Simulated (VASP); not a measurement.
# SnGe2O3 (P1) in VASP: single point with PBEsol

Aim: the single point of SnGe2O3 with PBEsol.

Program: VASP 6.6.1. These are calculated values, not measurements. Logs are shortened: lines on timing, memory, paths and dates and some standing lists are left out, and cuts for length are marked.

### 1 The cell of the first run

The typed cell holds 6 atoms: a = 4.987 Å, b = 3.089 Å, c = 6.723 Å, α = 89.99°, β = 87.36°, γ = 108.03°.

### 2 Single point, PBEsol

Contents of INCAR:

```
PREC     = Accurate       # precision mode
ENCUT    = 520            # plane-wave cutoff, eV
EDIFF    = 1E-7           # SCF threshold, eV
ISMEAR   = -1             # smearing method
SIGMA    = 0.05           # smearing width, eV
LREAL    = False          # projectors in reciprocal space
LASPH    = True           # aspherical terms in the spheres
NELM     = 60             # most SCF steps
ALGO     = Normal         # electronic algorithm
ISIF     = 2              # what is computed and relaxed
LWAVE    = False          # write WAVECAR
LCHARG   = False          # write CHGCAR
GGA      = PS             # functional
NBANDS   = 39             # bands
```

Contents of KPOINTS:

```
Automatic mesh
0
Gamma
  6 6 4
```

Contents of POSCAR:

```
SnGe2O3
1.0
    4.8779689254      1.0317475777      0.0974130145
   -1.5437579858      2.6757978060      0.0022645616
    0.1629924293      0.0892226144      6.7206653855
Sn Ge O
1 2 3
Direct
    0.3233317930      0.6584143442      0.6277460975
    0.0410140305      0.0172474427      0.9854324722
    0.7060685701      0.3497617877      0.2947027667
   -0.0157969758     -0.0112325745      0.2789144960
    0.6474517335      0.3204122453      0.5801241317
    0.3027351913      0.6480580790      0.9646317821
```

Potentials or basis: VASP PAW PBE potentials, release 64 (Sn_d, Ge_d, O).

Started as:

```sh
$ cat potpaw_PBE.64/Sn_d/POTCAR potpaw_PBE.64/Ge_d/POTCAR potpaw_PBE.64/O/POTCAR > POTCAR
$ mpirun -np 1 vasp_std > vasp.out
```

OUTCAR:

```text
PREC = Accurate
   ENCUT = 520
   EDIFF = 1E-7
   ISMEAR = -1
   LREAL = False
   LASPH = True
   NELM = 60
   ISIF = 2
   GGA = PS

 ion  position               nearest neighbor table
   1  0.323  0.658  0.628-   5 2.19   5 2.19   6 2.26   2 3.11   2 3.11   3 3.21   3 3.21
   2  0.041  0.017  0.985-   4 1.98   6 1.98   6 1.98   1 3.11   1 3.11
   3  0.706  0.350  0.295-   5 1.93   4 2.03   4 2.03   1 3.21   1 3.21
   4  0.984  0.989  0.279-   2 1.98   3 2.03   3 2.03
   5  0.647  0.320  0.580-   3 1.93   1 2.19   1 2.19
   6  0.303  0.648  0.965-   2 1.98   2 1.98   1 2.26

  LATTYP: Found a triclinic cell.
 ALAT       =     4.9872628747
 B/A-ratio  =     0.6194156849
 C/A-ratio  =     1.3480808608
 COS(alpha) =     0.0001126744
 COS(beta)  =     0.0460519863
 COS(gamma) =     0.3098447249

  Lattice vectors:

 A1 = (   3.3342109396,   3.7075453837,   0.0996775761)
 A2 = (  -1.5437579858,   2.6757978060,   0.0022645616)
 A3 = (   0.1629924293,   0.0892226144,   6.7206653855)

Analysis of symmetry for initial positions (statically):
=====================================================================
 Subroutine PRICEL returns:
 Original cell was already a primitive cell.

 Routine SETGRP: Setting up the symmetry group for a
 triclinic supercell.

 Subroutine GETGRP returns: Found  1 space group operations
 (whereof  1 operations were pure point group operations)
 out of a pool of  2 trial point group operations.

The static configuration has the point symmetry C_1 .

Analysis of symmetry for dynamics (positions and initial velocities):
=====================================================================
 Subroutine PRICEL returns:
 Original cell was already a primitive cell.

 Routine SETGRP: Setting up the symmetry group for a
 triclinic supercell.

 Subroutine GETGRP returns: Found  1 space group operations
 (whereof  1 operations were pure point group operations)
 out of a pool of  2 trial point group operations.

The dynamic configuration has the point symmetry C_1 .

 Subroutine INISYM returns: Found  1 space group operations
 (whereof  1 operations are pure point group operations),
 and found     1 'primitive' translations

----------------------------------------------------------------------------------------

                                     Primitive cell

  volume of cell :      98.3692

  direct lattice vectors                    reciprocal lattice vectors
[... 97 lines left out ...]
   EDIFFG = 0.1E-05   stopping-criterion for IOM
   NSW    =      0    number of steps for IOM
   IBRION =     -1    ionic relax: 0-MD 1-quasi-New 2-CG
   NFREE  =      0    steps in history (QN), initial steepest desc. (CG)
   ISIF   =      2    stress and relaxation
   ISYM   =      2    0-nonsym 1-usesym 2-fastsym
   POTIM  = 0.5000    time-step for ionic-motion
   TEBEG  =    0.0;   TEEND  =   0.0 temperature during run
   PSTRESS=    0.0 pullay stress
   NELECT =      60.0000    total number of electrons
   NUPDOWN=      -1.0000    fix difference up-down
   EMIN   =  10.00;   EMAX   =-10.00  energy-range for DOS
   EFERMI =   0.00;   METHOD = LEGACY
   ISMEAR =    -1;   SIGMA  =   0.05  broadening in eV -4-tet -1-fermi 0-gaus
   EFERMI_NEDOS =   21; number of points for ismear=-14 and -15
   IALGO  =     38    algorithm
   IMIX   =      4    mixing-type and parameters
     AMIX     =   0.40;   BMIX     =  1.00
     AMIX_MAG =   1.60;   BMIX_MAG =  1.00
  volume/ion in A,a.u.               =      16.39       110.64
  Fermi-wavevector in a.u.,A,eV,Ry     =   1.388371  2.623641 26.226244  1.927575
  Thomas-Fermi vector in A             =   2.512504
   LORBIT       =      0    0 simple, 1 ext, 2 COOP (PROOUT), +10 PAW based schemes
   GGA     = PS    functional components
   LHFCALC =     F    Hartree Fock is set to
   AEXX    =    0.0000 exact exchange contribution
   IVDW    =     0    specifies the selected vdW correction
   LEPSILON=     F    determine dielectric tensor
   LRPA    =     F    only Hartree local field effects (RPA)
 non-spin polarized calculation
  energy-cutoff  :      520.00
  volume of cell :       98.37
 maximum number of plane-waves:      2664
 NGX is ok and might be reduce to    40
   NGX = 19   NGY = 11   NGZ = 25

 number of electron      60.0000029 magnetization

 Free energy of the ion-electron system (eV)
  ---------------------------------------------------
  ext. energy  EPLUGINS =         0.00000000
  ---------------------------------------------------
  free energy    TOTEN  =       -35.38982154 eV

  energy without entropy =      -35.38980388  energy(sigma->0) =      -35.38981271

 E-fermi :   4.9169     XC(G=0): -10.3259

 val. band max:        4.5527376634   @ k =   0.3333   0.3333  -0.0000
 cond. band min:       5.3257663141   @ k =   0.1667   0.5000   0.5000
 fundamental gap:      0.7730286507
 Fermi energy:         4.9168916846

 k-point     1 :       0.0000    0.0000    0.0000
  band No.  band energies     occupation
      1     -19.9326      2.00000
      2     -19.8408      2.00000
      3     -19.8395      2.00000
      4     -19.8005      2.00000
      5     -19.7496      2.00000
      6     -19.7444      2.00000
[... 997 lines left out ...]
     38      12.4823      0.00000
     39      13.4233      0.00000

 [... further k-points ...]

------------------------ aborting loop because EDIFF is reached ----------------------------------------

  FORCE on cell =-STRESS in cart. coord.  units (eV):
  Direction    XX          YY          ZZ          XY          YZ          ZX
  --------------------------------------------------------------------------------------
  -------------------------------------------------------------------------------------
  Total        0.1100303      0.1293803      0.0956385     -0.0173466     -0.0260520     -0.0447606
  in kB        1.7921062      2.1072678      1.5577026     -0.2825305     -0.4243184     -0.7290342
  external PRESSURE =       1.8190255 kB  Pullay stress =       0.0000000 kB

 VOLUME and BASIS-vectors are now :
 -----------------------------------------------------------------------------
  energy-cutoff  :      520.00
  volume of cell :       98.37
      direct lattice vectors                 reciprocal lattice vectors
     4.877968925  1.031747578  0.097413015     0.182810741  0.105474618 -0.005833870
    -1.543757986  2.675797806  0.002264562    -0.070401522  0.333105601 -0.002714856
     0.162992429  0.089222614  6.720665386    -0.002626037 -0.001641049  0.148880265

 POSITION                                       TOTAL-FORCE (eV/Angst)
 -----------------------------------------------------------------------------------
      0.66309      2.15139      4.25186        -0.052950     -0.030768     -0.020872
      0.33406      0.17639      6.62680        -0.026402     -0.014596     -0.030123
      2.95227      1.69067      2.05017        -0.030951     -0.017564     -0.023847
      3.31996      3.68608      1.97260         0.031830      0.018082      0.027810
      2.75817      1.57713      3.96262         0.047638      0.027293      0.015409
      0.63352      2.13249      6.51393         0.030835      0.017554      0.031623
 -----------------------------------------------------------------------------------
    total drift:                               -0.000113      0.002420      0.000726

  FREE ENERGIE OF THE ION-ELECTRON SYSTEM (eV)
  ---------------------------------------------------
  free  energy   TOTEN  =       -35.3898215418 eV

  energy  without entropy=      -35.3898038761  energy(sigma->0) =      -35.38981271
```

stdout:

```text
POSCAR found type information on POSCAR SnGeO
 POSCAR found :  3 types and       6 ions
 scaLAPACK will be used
 -----------------------------------------------------------------------------
|                                                                             |
|                                                                             |
|     You enforced a specific xc type in the INCAR file but a different       |
|     I HOPE YOU KNOW WHAT YOU ARE DOING!                                     |
|                                                                             |
 -----------------------------------------------------------------------------

 LDA part: xc-table for (Slater+PW92), standard interpolation
 POSCAR, INCAR and KPOINTS ok, starting setup
 FFT: planning ... GRIDC
 FFT: planning ... GRID_SOFT
 FFT: planning ... GRID
 WAVECAR not read
 entering main loop
```

It took 2.1 min on 1 thread of Intel Xeon 6975P-C (Granite Rapids), shared host; peak memory 0.38 GiB.

What came out:

| Quantity | Value |
| --- | --- |
| Free energy | -35.3898 eV |
| Pressure | 0.2 GPa |
| Largest force | 0.065 eV/Å |
| Band gap on the k mesh | 0.77 eV (least direct gap 1.52 eV) |

Forces on the atoms (eV/Å):
```
Sn  -0.053 -0.031 -0.021
Ge  -0.026 -0.015 -0.030
Ge  -0.031 -0.018 -0.024
O    0.032  0.018  0.028
O    0.048  0.027  0.015
O    0.031  0.018  0.032
```

Caveat: the PAW data sets were made with another functional, which shifts forces and pressure a little; spin-orbit coupling is left out, which moves the levels of the heavy elements. A k mesh can miss the band edges.
